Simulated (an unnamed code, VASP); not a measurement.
**GeS in two plane-wave programs**

One calculation is typed for both programs; each brings its own data sets. How far apart do they land? Of the first pair: The structure shown is the end of the unnamed-code relaxation below.

Method: plane waves, with VASP 6.6.1 beside it; PBE with D3(BJ), in the unnamed code.

**1. The starting structure**

The cell holds 8 atoms: 4 Ge and 4 S. Cell: a = 4.325 Å, b = 3.682 Å, c = 43.000 Å, α = 90.0°, β = 90.0°, γ = 90.0°. Vacuum lies along c.

**2. The unnamed code: relaxation, PBE with D3(BJ)**

The unnamed code runs on its default PAW (the set named soft_2) files.

This run makes the geometry at which the two programs are then compared.

The input, input.yaml:

```yaml
crystal:
  lattice:
    - [4.3, 0.0, 0.0]
    - [0.0, 3.64, 0.0]
    - [0.0, 0.0, 43.0]
  atoms:
    - { symbol: Ge, position: [0.128, 0.25, 0.4079613953] }
    - { symbol: Ge, position: [0.628, 0.75, 0.4702944186] }
    - { symbol: S, position: [0.498, 0.75, 0.4150225581] }
    - { symbol: S, position: [0.998, 0.25, 0.4632332558] }
    - { symbol: Ge, position: [0.872, 0.75, 0.5920386047] }
    - { symbol: Ge, position: [0.372, 0.25, 0.5297055814] }
    - { symbol: S, position: [0.502, 0.25, 0.5849774419] }
    - { symbol: S, position: [0.002, 0.75, 0.5367667442] }
  periodic: [true, true, false]
kpoints:
  mp_grid: { grid: [6, 6, 1] }
hamiltonian:
  xc: pbe
  dispersion: d3bj
scf:
  occupations: { method: fermi_dirac, width: 0.02 }
relax:
  f_tol: 0.01
  max_steps: 100
  cell: {}
```

Command:

```
> dft run input.yaml --threads 3 --pin off --max-ram 92160MiB --backend cuda --events-out ev --progress --plain --runs-dir out --devices 1 --max-vram 13GiB
```

Numbers of over 12 decimals in the logs are rounded to 6 here.

Output:

```text
GPUs: using 1 of 1 available (devices: 1).
Engine: dft, x86_64-unknown-linux-gnu
Pseudopotentials: kind: paw
Pseudopotential: Ge, paw, valence charge 14, recommended cutoff 420 eV (normal), Ge.paw
Pseudopotential: S, paw, valence charge 6, recommended cutoff 420 eV (normal), S.paw
Functional definition: PBE
  parameter kappa = 0.804
  parameter beta = 0.066725
  exchange = pbe_x(kappa = kappa, mu = beta*pi^2/3)
  correlation = pbe_c(beta = beta)
device memory: the entry about to start is reckoned to put 5.0 GiB on a device that reports 55.4 GiB free (of which the cap on the GPU budget leaves the run 13.0 GiB)
GPU FFT provider: cuFFT
GPU libraries: cuBLAS 13.8.2, cuFFT 12.4.0, cuSOLVER 12.3.4
Crystal: 8 atoms, lattice volume = 673.036 Å³
Basis set: ecut = 420 eV, 13165 PW (Γ), exchange–correlation on 60×50×576 points (8 copies of the dense FFT grid, shifted against one another)
Bands: 48, of which v1, the nominal top of the filled ones, is band 40 counted from 1 (39 counted from 0)
Symmetry: 4 space group operations
Space group: P21/m (ITA 11), of the structure as read, at distance tolerance 8.8e-5 Å
k-points: 16 of 36
Non-local potential: Ge, projectors of the file, l = 0: 2, l = 1: 2, l = 2: 3, l = 3: 1
Non-local potential: S, projectors of the file, l = 0: 2, l = 1: 2, l = 2: 2
PAW form: soft (Blöchl's): semilocal exchange-correlation on the pseudo side does not see the compensation charge
PAW one-centre angular grid: Ge, 590 points (default); XC on 64 Gauss nodes
PAW one-centre angular grid: S, 110 points (default); XC on 64 Gauss nodes
Initial density: superposition of atomic densities (neutral atoms: chi_scale 0, normalization atom), corrected by the library's trained network
Initial wavefunctions: pseudopotential atomic-orbital guess
GPU buffer pool allocated for 216000 grid points (all kernels)
GPU transforms: local potential and band sums: pruned to the plane-wave sphere, on 30×25×288
Functional: x = pbe(κ = 0.804, μ = 0.219515), c = pbe(β = 0.066725)
SCF iter   1: F=—  HF=-20792.325703 eV  |F-HF|=—  |Δ(HF+E_count)|=         —  Δρ=1.12e-3  dr2=3.06e-2  ethr=1.77e-3  ⟨swp⟩=10.7  Hψ=3696  notcnv=0
preconditioner: auto → Resta (q_TF=auto, 1.913 Å⁻¹)  ε∞=1.5  [insulator: Δε(μ)=1.272 eV  Ē_g=18.123 eV  σ=0.020 eV  W_gap=1.00  n_scr=82 (ndim 8)  ℏωp=12.8 eV  f_vac=0.728  D(μ)=0.00/eV (n_scr^D=0)  ε∞_Penn≈1.5  vacuum switching on, ρ_ref=2.4e-2 e/Å³]
SCF iter   2: F=—  HF=-20792.324834 eV  |F-HF|=—  |Δ(HF+E_count)|=   8.69e-4  Δρ=9.11e-4  dr2=6.05e-2  ethr=3.83e-5  ⟨swp⟩=5.6  Hψ=2264  notcnv=0  defer=43
SCF iter   3: F=—  HF=-20792.317776 eV  |F-HF|=—  |Δ(HF+E_count)|=   7.06e-3  Δρ=3.62e-4  dr2=3.17e-3  ethr=3.83e-5  ⟨swp⟩=3.5  Hψ=1069  notcnv=0  defer=43
SCF iter   4: F=—  HF=-20792.317887 eV  |F-HF|=—  |Δ(HF+E_count)|=   1.11e-4  Δρ=1.53e-4  dr2=1.51e-4  ethr=3.97e-6  ⟨swp⟩=2.6  Hψ=1016  notcnv=0  defer=43
SCF iter   5: F=—  HF=-20792.318016 eV  |F-HF|=—  |Δ(HF+E_count)|=   1.29e-4  Δρ=5.38e-5  dr2=2.11e-5  ethr=1.89e-7  ⟨swp⟩=3.1  Hψ=1225  notcnv=0  defer=43
SCF iter   6: F=—  HF=-20792.318276 eV  |F-HF|=—  |Δ(HF+E_count)|=   2.60e-4  Δρ=1.24e-5  dr2=1.69e-6  ethr=2.64e-8  ⟨swp⟩=2.8  Hψ=1448  notcnv=0  defer=43
SCF iter   7: F=—  HF=-20792.318276 eV  |F-HF|=—  |Δ(HF+E_count)|=   2.29e-7  Δρ=4.85e-6  dr2=1.52e-7  ethr=2.12e-9  ⟨swp⟩=2.9  Hψ=1464  notcnv=0  defer=43
SCF iter   8: F=-20792.318276 eV  HF=-20792.318276 eV  |F-HF|=8.95e-10  |Δ(HF+E_count)|=   2.23e-7  Δρ=1.37e-6  dr2=2.37e-8  ethr=1.25e-10  ⟨swp⟩=6.0  Hψ=3166  notcnv=0
WARN: dispersion: an atom stands within reach of a switch of its C6 between two reference coordination numbers of its element: through that C6 alone, e_disp changes by 0.025 eV or more while the distances to its neighbours run over a stretch of 0.05 Å that contains this geometry (sites counted from 0 in the run's list of atoms or, in a supercell that it derives, in that cell's: here a list of 8) — site 1 (Ge): coordination number 3.482 (about 3.27 to 3.69 with every neighbour 0.05 Å farther or nearer), switch near 3.408 between the references 3.897 (weight 0.64) and 2.919 (weight 0.36), e_disp changing by some 0.03 eV; [rest of the remark cut]
[...]
SCF iter   2: F=—  HF=-20792.347908 eV  |F-HF|=—  |Δ(HF+E_count)|=   1.46e-2  Δρ=1.38e-4  dr2=4.83e-6  ethr=1.57e-8  ⟨swp⟩=3.5  Hψ=1698  notcnv=0
SCF iter   3: F=—  HF=-20792.354099 eV  |F-HF|=—  |Δ(HF+E_count)|=   6.19e-3  Δρ=5.23e-5  dr2=9.80e-6  ethr=6.04e-9  ⟨swp⟩=3.1  Hψ=1259  notcnv=0
SCF iter   4: F=—  HF=-20792.355627 eV  |F-HF|=—  |Δ(HF+E_count)|=   1.53e-3  Δρ=1.56e-5  dr2=5.65e-7  ethr=6.04e-9  ⟨swp⟩=2.3  Hψ=974  notcnv=0
SCF iter   5: F=—  HF=-20792.355911 eV  |F-HF|=—  |Δ(HF+E_count)|=   2.84e-4  Δρ=3.22e-6  dr2=1.29e-8  ethr=7.06e-10  ⟨swp⟩=2.8  Hψ=1126  notcnv=0
SCF iter   6: F=—  HF=-20792.355942 eV  |F-HF|=—  |Δ(HF+E_count)|=   3.04e-5  Δρ=6.07e-7  dr2=1.35e-9  ethr=1.61e-11  ⟨swp⟩=3.5  Hψ=1524  notcnv=0
SCF iter   7: F=—  HF=-20792.355943 eV  |F-HF|=—  |Δ(HF+E_count)|=   1.48e-6  Δρ=1.59e-7  dr2=2.55e-10  ethr=1.68e-12  ⟨swp⟩=3.2  Hψ=1535  notcnv=0  defer=1
SCF iter   8: F=-20792.355943 eV  HF=-20792.355943 eV  |F-HF|=2.95e-9  |Δ(HF+E_count)|=   1.06e-7  Δρ=3.26e-8  dr2=1.01e-11  ethr=1.00e-12  ⟨swp⟩=10.3  Hψ=5345  notcnv=0
WARN: dispersion: an atom stands within reach of a switch of its C6 between two reference coordination numbers of its element: through that C6 alone, e_disp changes by 0.025 eV or more while the distances to its neighbours run over a stretch of 0.05 Å that contains this geometry (sites counted from 0 in the run's list of atoms or, in a supercell that it derives, in that cell's: here a list of 8) — site 1 (Ge): coordination number 3.327 (about 3.13 to 3.52 with every neighbour 0.05 Å farther or nearer), switch near 3.408 between the references 2.919 (weight 0.65) and 3.897 (weight 0.35), e_disp changing by some 0.03 eV; [rest of the remark cut]
SCF 8 converged in 8 iterations: F = -20792.355943 eV  dr2 = 1.01e-11
relax step   8: F+E_penalty+E_count = -20792.35594343 eV  Δ(F+E_penalty+E_count) = -3.319e-4 eV  max|allowed force component| = 5.000e-3 eV/Å  Δτ_max = 0.0000 Å  P = +0.001 N/m  Ω = 684.646 Å³  fix = [c, alpha, beta]  reactions: c +0.000 N/m; beta -0.000 N/m/rad  stress off target by 1.82e-2 N/m on what of the cell is left free  SCF on the basis re-selected at this cell (its energy is not comparable with the rows above)  (8 SCF iters)
basis re-selected at this cell: Δ(F+E_penalty+E_count) = -3.319e-4 eV, ΔP = +0.001 N/m vs the last step (what re-selecting the basis moved, of the pressure what is left beyond the Pulay correction that the steps carried, after the strain that the cell walked since its last selection, with what the two solves' SCF thresholds leave and, on support functions, any second-order correction that the steps lacked; it is no m [...]
dispersion: the relaxed geometry stands within reach of a switch of an atom's C6, across which e_disp changes (each atom's share, over what another start of this relaxation can change, by strains that relax.cell.fix and crystal.periodic leave, which move a neighbour at the mean distance by 0.05 Å at the most, and each atom moved with its periodic images by 0.025 Å at the most, and none along a coordinate that relax.c [...]
SCF converged after 8 iterations
Free energy (F): -20792.355943 eV
Harris-Foulkes:  -20792.355943 eV  (|F-HF|=2.95e-9)
Internal energy: -20792.355943 eV  (E = F + TS)
E sigma→0 (E₀):  -20792.355943 eV
Fermi energy:    -4.184874 eV
--- Per-component energies (eV) ---
  E_band       = -1583.926157
  E_kinetic    = 862.129821
  E_local      = -277172.521443  (includes V_loc(G=0)·N_el)
  E_nonlocal   = 1771.249484
  E_hartree    = 137396.909288
  E_xc         = -688.092532
  E_vxc        = -603.578400  (∫ρ·V_xc dr)
  E_paw        = -10460.925209  (= ΣΔE_a)
  E_vpaw       = -1235.025482  (= ΣTr[D̂ρ^β])
  E_aug_tail   = 0.001296  (compensation charges beyond the density's cutoff)
  E_ewald      = 127501.062023
  E_disp       = -2.168673  (pairwise vdW)
  E_smearing   = -0.000000  (= −TS)
  E_closure    = -0.000000  (closes the sum)
  Σ components = -20792.355943   (vs F -20792.355943, Δ=0.00e0)
--- Forces (eV/Å), atoms counted from 1 ---
  atom   1  Ge     0.00335331    -0.00000000     0.00059082
  atom   2  Ge    -0.00218880    -0.00000000     0.00496259
  atom   3  S     -0.00083691     0.00000000    -0.00500005
  atom   4  S      0.00058322     0.00000000    -0.00038410
  atom   5  Ge    -0.00335331     0.00000000    -0.00059082
  atom   6  Ge     0.00218880     0.00000000    -0.00496259
  atom   7  S      0.00083691    -0.00000000     0.00500005
  atom   8  S     -0.00058322    -0.00000000     0.00038410
  max |Σ_I F_I| component: 1.08e-19 eV/Å
--- 2D stress c σ (N/m, compression-positive) ---
       -0.015958      -0.000000       0.000000
       -0.000000       0.018228       0.000000
        0.000000       0.000000      -0.000000
  P = ½ c Tr σ = 0.0011 N/m
--- Band table (eV; the first three rows and the last of 16) ---
  k-point 0: bands = [... 36 lower, -6.5089, -6.4180, -5.3112, -4.9465, -3.4245, -2.3464, -2.0970, -2.0333, ... 4 higher]
  k-point 1: bands = [... 36 lower, -6.5092, -6.0292, -5.3286, -5.0991, -3.2188, -2.3670, -1.9053, -1.8982, ... 4 higher]
  k-point 2: bands = [... 36 lower, -6.2784, -5.9129, -5.6207, -5.5671, -3.3872, -3.1264, -2.5893, -2.3643, ... 4 higher]
  k-point 15: bands = [... 36 lower, -6.5337, -6.5337, -6.1447, -6.1447, -1.5908, -1.5908, -1.5485, -1.5485, ... 4 higher]
  ° read free of the cell's end (the report's vacuum.weakly_bound_levels)
--- Relaxed structure (7 steps of the walk, 5 accepted, 1 SCFs on fresh bases) ---
  F+E_penalty+E_count = -20792.35594343 eV   max|allowed force component| = 5.000e-3 eV/Å   (the final SCF, on the basis selected at the relaxed cell)
  cell:  # Å, volume = 684.6456 Å³
    - [4.324779, 0.0, 0]
    - [0.0, 3.681573, 0.0]
    - [0, 0.0, 43.0]
  atoms:
    - { symbol: Ge, position: [0.121372, 0.25, 0.407915] }
    - { symbol: Ge, position: [0.625276, 0.75, 0.468653] }
    - { symbol: S, position: [0.498396, 0.75, 0.413238] }
    - { symbol: S, position: [1.001292, 0.25, 0.462847] }
    - { symbol: Ge, position: [0.878628, 0.75, 0.592085] }
    - { symbol: Ge, position: [0.374724, 0.25, 0.531347] }
    - { symbol: S, position: [0.501604, 0.25, 0.586762] }
    - { symbol: S, position: [-0.00129181, 0.75, 0.537153] }
```

Run time: 34 s. Hardware: 1 × NVIDIA H100 80GB HBM3 (shared by up to 6 runs) with 3 threads of AMD EPYC 7R13 (Zen 3), shared host; peak memory 1.1 GiB.

Reading the cycles: dr2 is the Hartree energy of the density residual (eV), the measure of convergence; HF is the Harris–Foulkes estimate of the energy, which meets the free energy F at convergence.

**3. VASP: single point, PBE with D3(BJ), relaxed cell, pair 1**

The same cell, functional, mesh and smearing now go to VASP, with its own data sets.

Lines of VASP's logs that name or quote its potential files are left out.

The input, INCAR:

```
SYSTEM = GeS
PREC = Accurate
ENCUT = 410
EDIFF = 1E-06
NELM = 120
ISMEAR = -1
SIGMA = 0.02
LREAL = .FALSE.
ALGO = Normal
GGA = PE
IVDW = 12
NBANDS = 49
LORBIT = 11
LWAVE = .FALSE.
LCHARG = .FALSE.
ISIF = 2
LDIPOL = .TRUE.
IDIPOL = 3
DIPOL = 0.5 0.5 0.5
LVHAR = .TRUE.
LASPH = .TRUE.
GGA_COMPAT = .FALSE.
EFERMI = MIDGAP
NELMDL = -8
KPAR = 2
```

The input, POSCAR:

```
GeS
1.0
    4.3247791587      0.0000000000      0.0000000000
    0.0000000000      3.6815728735      0.0000000000
    0.0000000000      0.0000000000     43.0000000000
Ge S
4 4
Direct
    0.1213721527      0.2500000000      0.4079151492
    0.6252758821      0.7500000000      0.4686532711
    0.8786278473      0.7500000000      0.5920848508
    0.3747241179      0.2500000000      0.5313467289
    0.4983958021      0.7500000000      0.4132376755
    0.0012918111      0.2500000000      0.4628467189
    0.5016041979      0.2500000000      0.5867623245
    0.9987081889      0.7500000000      0.5371532811
```

The input, KPOINTS:

```
Automatic mesh
0
Gamma
6 6 1
0 0 0
```

The projector-augmented-wave data sets are Ge_d and S (PBE family, release 64).

Command:

```
> mpirun -np 2 vasp_std
```

Output:

```text
[banner, memory and clock lines left out]
running    2 mpi-ranks, on    1 nodes
 distrk:  each k-point on    1 cores,    2 groups
 distr:  one band on    1 cores,    1 groups

 POSCAR found type information on POSCAR GeS
 POSCAR found :  2 types and       8 ions
 LDA part: xc-table for (Slater+PW92), standard interpolation
 POSCAR, INCAR and KPOINTS ok, starting setup
 FFT: planning ... GRIDC
 FFT: planning ... GRID_SOFT
 FFT: planning ... GRID
 WAVECAR not read
 entering main loop
       N       E                     dE             d eps       ncg     rms          rms(c)
DAV:   1     0.675339787376E+03    0.67534E+03   -0.32912E+04  1856   0.163E+03
DAV:   2     0.784673623626E+02   -0.59687E+03   -0.57853E+03  2058   0.375E+02
DAV:   3    -0.309334936507E+02   -0.10940E+03   -0.10754E+03  2307   0.163E+02
DAV:   4    -0.371066009312E+02   -0.61731E+01   -0.60640E+01  1788   0.449E+01
DAV:   5    -0.374148005498E+02   -0.30820E+00   -0.30742E+00  2400   0.944E+00
DAV:   6    -0.374205701833E+02   -0.57696E-02   -0.57674E-02  2168   0.114E+00
DAV:   7    -0.374208828032E+02   -0.31262E-03   -0.31258E-03  2480   0.240E-01
DAV:   8    -0.374208927272E+02   -0.99241E-05   -0.99238E-05  2280   0.410E-02    0.124E+01
DAV:   9    -0.365258342239E+02    0.89506E+00   -0.19460E+00  2114   0.678E+00    0.844E+00
DAV:  10    -0.365215661071E+02    0.42681E-02   -0.72687E-01  2099   0.315E+00    0.132E+00
DAV:  11    -0.365007091384E+02    0.20857E-01   -0.93716E-02  2039   0.198E+00    0.460E-01
DAV:  12    -0.364993526588E+02    0.13565E-02   -0.14021E-02  1854   0.647E-01    0.185E-01
DAV:  13    -0.364991484706E+02    0.20419E-03   -0.13579E-03  2144   0.248E-01    0.837E-02
DAV:  14    -0.364987338749E+02    0.41460E-03   -0.34036E-04  1901   0.120E-01    0.342E-02
[...]
DAV:  20    -0.364990963614E+02   -0.38437E-04   -0.12027E-06  1342   0.597E-03    0.279E-03
DAV:  21    -0.364991856919E+02   -0.89331E-04   -0.29648E-06  1282   0.456E-03    0.174E-03
DAV:  22    -0.364992279952E+02   -0.42303E-04   -0.16854E-06  1315   0.300E-03    0.144E-03
DAV:  23    -0.364992556884E+02   -0.27693E-04   -0.60190E-07  1195   0.238E-03    0.649E-04
DAV:  24    -0.364992744484E+02   -0.18760E-04   -0.72879E-07  1226   0.193E-03    0.910E-04
DAV:  25    -0.364992798424E+02   -0.53939E-05   -0.11312E-07  1126   0.165E-03    0.267E-04
DAV:  26    -0.364992827100E+02   -0.28677E-05   -0.91118E-08  1102   0.889E-04    0.289E-04
DAV:  27    -0.364992836883E+02   -0.97831E-06   -0.29700E-08  1089   0.692E-04
   1 F= -.38668034E+02 E0= -.38668034E+02  d E =-.162209E-17
```

From OUTCAR (step 3):

```text
ion  position               nearest neighbor table
   1  0.121  0.250  0.408-   6 2.42   5 2.47   5 2.47
   2  0.625  0.750  0.469-   5 2.45   6 2.47   6 2.47
   3  0.879  0.750  0.592-   8 2.42   7 2.47   7 2.47
   4  0.375  0.250  0.531-   7 2.45   8 2.47   8 2.47
   5  0.498  0.750  0.413-   2 2.45   1 2.47   1 2.47
   6  0.001  0.250  0.463-   1 2.42   2 2.47   2 2.47
   7  0.502  0.250  0.587-   4 2.45   3 2.47   3 2.47
   8  0.999  0.750  0.537-   3 2.42   4 2.47   4 2.47

  LATTYP: Found a simple orthorhombic cell.
 ALAT       =     3.6815728735
 B/A-ratio  =     1.1747096438
 C/A-ratio  =    11.6797905345

 Subroutine GETGRP returns: Found  4 space group operations
 (whereof  2 operations were pure point group operations)

The static configuration has the point symmetry S_2 .
 The point group associated with its full space group is C_2h.

 Found     16 irreducible k-points:

   k-points           NKPTS =     16   k-points in BZ     NKDIM =     16   number of bands    NBANDS=     49

   dimension x,y,z NGX =    30 NGY =   24 NGZ =  288
   dimension x,y,z NGXF=    60 NGYF=   48 NGZF=  576

   ENCUT  =  410.0 eV  30.13 Ry    5.49 a.u.   7.14  6.08 70.99*2*pi/ulx,y,z

   NELECT =      80.0000    total number of electrons

 k-points in reciprocal lattice and weights: Automatic mesh
   0.00000000  0.00000000  0.00000000       0.028
   0.16666667  0.00000000  0.00000000       0.056
   0.33333333  0.00000000  0.00000000       0.056
   0.50000000  0.00000000  0.00000000       0.028
   0.00000000  0.16666667  0.00000000       0.056
   0.16666667  0.16666667  0.00000000       0.111
   0.33333333  0.16666667  0.00000000       0.111
   0.50000000  0.16666667  0.00000000       0.056
   0.00000000  0.33333333  0.00000000       0.056
[...]
0.33333333  0.50000000  0.00000000       0.056
   0.50000000  0.50000000  0.00000000       0.028

 dipolmoment           0.000000      0.000000     -0.000000 electrons x Angstroem

 average (electrostatic) potential at core
       1 -81.4686       2 -81.5409       3 -81.4686       4 -81.5409       5 -93.8511
       6 -93.9689       7 -93.8511       8 -93.9689

 E-fermi :  -1.8417

 k-point     1 :       0.0000    0.0000    0.0000
  band No.  band energies     occupation
    ...
     36      -4.3909      2.00000
     37      -4.1667      2.00000
     38      -4.0690      2.00000
     39      -2.9659      2.00000
     40      -2.6018      2.00000
     41      -1.0816      0.00000
     42       0.0016      0.00000
     43       0.2489      0.00000
     44       0.3117      0.00000
     45       0.8557      0.00000
    ...

 k-point     2 :       0.1667    0.0000    0.0000
  band No.  band energies     occupation
    ...
     36      -4.1814      2.00000
     37      -3.8707      2.00000
     38      -3.5520      2.00000
     39      -3.2728      2.00000
     40      -2.8388      2.00000
     41      -0.8945      0.00000
     42       0.1229      0.00000
     43       0.2568      0.00000
     44       0.4175      0.00000
     45       0.4508      0.00000
    ...

 k-point     3 :       0.3333    0.0000    0.0000
  band No.  band energies     occupation
    ...
     36      -4.3101      2.00000
     37      -3.8829      2.00000
     38      -3.2909      2.00000
     39      -2.8005      2.00000
     40      -2.6306      2.00000
     41      -0.7490      0.00000
     42      -0.4723      0.00000
     43      -0.2502      0.00000
     44       0.1811      0.00000
     45       0.5111      0.00000
    ...

 Edisp (eV)   -2.16875

  Total      -0.22150    -0.24640    -0.23346     0.00000     0.00000    -0.00885
  in kB      -0.51834    -0.57661    -0.54633     0.00000     0.00000    -0.02071
  external pressure =       -0.55 kB  Pullay stress =        0.00 kB

  energy-cutoff  :      410.00
  volume of cell :      684.65
      direct lattice vectors                 reciprocal lattice vectors
     4.324779159  0.000000000  0.000000000     0.231225680  0.000000000  0.000000000
     0.000000000  3.681572873  0.000000000     0.000000000  0.271623036  0.000000000
     0.000000000  0.000000000 43.000000000     0.000000000  0.000000000  0.023255814

 POSITION                                       TOTAL-FORCE (eV/Angst)
 -----------------------------------------------------------------------------------
      0.52491      0.92039     17.54035         0.000169     -0.000000      0.002380
      2.70418      2.76118     20.15209        -0.008475      0.000000      0.002617
      3.79987      2.76118     25.45965        -0.000169      0.000000     -0.002380
      1.62060      0.92039     22.84791         0.008475      0.000000     -0.002617
      2.15545      2.76118     17.76922         0.004064      0.000000     -0.005485
      0.00559      0.92039     19.90241         0.005980     -0.000000      0.000458
      2.16933      0.92039     25.23078        -0.004064      0.000000      0.005485
      4.31919      2.76118     23.09759        -0.005980      0.000000     -0.000458
 -----------------------------------------------------------------------------------
    total drift:                                0.000000      0.000000      0.000000

  FREE ENERGIE OF THE ION-ELECTRON SYSTEM (eV)
  ---------------------------------------------------
  free  energy   TOTEN  =       -38.6680335520 eV

  energy  without entropy=      -38.6680335520  energy(sigma->0) =      -38.66803355

 vacuum level on the upper side and lower side of the slab         2.342         2.342

 total charge
# of ion       s       p       d       tot
------------------------------------------
    1        1.317   0.797  10.031  12.146
    2        1.312   0.790  10.035  12.138
    3        1.317   0.797  10.031  12.146
    4        1.312   0.790  10.035  12.138
    5        1.353   2.338   0.000   3.691
    6        1.353   2.340   0.000   3.693
    7        1.353   2.338   0.000   3.691
    8        1.353   2.340   0.000   3.693
--------------------------------------------------
tot         10.672  12.530  40.134  63.336

[... 3 further parts left out ...]
```

(Part 1 of 2 ends here.)

[Lines on the potential files, build, host, timing and source positions are cut from VASP's logs without a mark.]

[Logs are printed without paths, hosts, clocks, repeated set-up lines and the standing remarks that a program may print on its own settings, such as how far it seeks lower states.]

[Hosts, paths, dates, database ids (printed as entryN), source tags and the programs' standing remarks are cut or masked in the printed files.]

[VASP runs that did not converge can be left out without a line of their own.]
